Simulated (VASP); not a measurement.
Consider the following.

```
CELL_PARAMETERS angstrom
      3.76095     0.00000     0.00000
     -1.88048     3.25708     0.00000
      0.00000     0.00000     6.10626
ATOMIC_POSITIONS crystal
  La 0.33602 0.65303 0.25708
  La 0.66397 0.34697 0.74292
```

Method: PBE GGA, VASP's PBE PAW potentials (set 64) (plane waves; VASP). Run with 300 eV cut-off, 10×10×5 Γ-centred mesh, Fermi-Dirac smearing of 0.10 eV, potentials La.

At this cut-off the stress carries a Pulay error, which pulls relaxed volumes low.

**Question.** Give the force on each atom (eV/Å).

**Answer.** 
```csv
atom,Fx,Fy,Fz
La1,-0.008,0.020,-0.131
La2,0.008,-0.020,0.131
```

**Question.** Give the stress tensor in GPa (positive for a compressed cell).

**Answer.** 
```
 0.34  -0.12   0.05
-0.12   0.07  -0.06
 0.05  -0.06   0.18
```
The pressure is its mean diagonal, 0.20 GPa.

The structure was generated: La was put into an ordered model structure, which need not be its known phase. The cell was not relaxed at this level, atoms are displaced from their ideal sites.
